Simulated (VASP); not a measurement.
VASP runs on CdSe (atoms displaced from the space group 186 structure) share one base input (PBE GGA, plane waves, VASP's PBE PAW potentials (set 64)) and change the settings named in each case.

**POSCAR**
```
CdSe
1
    2.1669120000    -3.7407250000     0.0000000000
    2.1669120000     3.7407250000     0.0000000000
    0.0000000000     0.0000000000     7.1879720000
Cd Se
2 2
Direct
  0.6666670000   0.3333330000   0.5000000000
  0.3333330000   0.6666670000   0.0000000000
  0.6666670000   0.3333330000   0.8760000000
  0.3423490000   0.6756830000   0.3760000000
```

INCAR:
```
! general
SYSTEM  = CdSe
PREC    = Accurate
ENCUT   = 400   ! plane-wave cut-off (eV)
LREAL   = .FALSE.   ! projection in real space or not
LASPH   = .TRUE.   ! aspherical one-centre terms

! electronic loop
EDIFF   = 1E-6   ! SCF stop (eV)
NELM    = 100
ALGO    = Normal   ! blocked Davidson
LMAXMIX = 4   ! l cut-off of mixed one-centre charges

! smearing
ISMEAR  = 0   ! Gaussian
SIGMA   = 0.05   ! width (eV)

! functional
GGA     = PE   ! PBE

! ions
ISIF    = 2   ! forces and stress, cell fixed

! output
LWAVE   = .FALSE.
LCHARG  = .FALSE.
```

### KPOINTS
```
Automatic mesh
0
Gamma
5 5 3
0 0 0
```

POTCAR, in this order: Cd Se (PBE.64 set). Program: vasp_std.

```json
[
 {"change": "base run", "E(σ→0) (eV/atom)": "-2.7378", "pressure (GPa)": "0.96", "irreducible k-points": "38"},
 {"change": "KGAMMA = .FALSE., KSPACING = 0.3, KPOINTS file removed", "E(σ→0) (eV/atom)": "-2.7419", "pressure (GPa)": "[?]", "irreducible k-points": "54"},
 {"change": "KGAMMA = .TRUE., KSPACING = 0.6, KPOINTS file removed", "E(σ→0) (eV/atom)": "-2.6883", "pressure (GPa)": "1.31", "irreducible k-points": "10"},
 {"change": "KGAMMA = .TRUE., KSPACING = 0.16, KPOINTS file removed", "E(σ→0) (eV/atom)": "-2.7420", "pressure (GPa)": "0.93", "irreducible k-points": "364"},
 {"change": "KGAMMA = .FALSE., KSPACING = 0.2, KPOINTS file removed", "E(σ→0) (eV/atom)": "-2.7419", "pressure (GPa)": "0.93", "irreducible k-points": "203"},
 {"change": "KGAMMA = .TRUE., KSPACING = 0.35, KPOINTS file removed", "E(σ→0) (eV/atom)": "-2.7378", "pressure (GPa)": "0.96", "irreducible k-points": "38"}
]
```

**Question.** Complete the blanks.

**Answer.** 
- KGAMMA = .FALSE., KSPACING = 0.3, KPOINTS file removed, pressure (GPa): 0.94

Left out are runs that ran out of time, are held back, or changed the cell or the kind of run, fixed moments of cells without a moment, rows past the twelfth, gaps on odd meshes, pressures of charged cells and columns that move by less than the noise.

The compound is CdSe in the wurtzite structure. The cell was not relaxed at this level, it is distorted from the ideal structure.
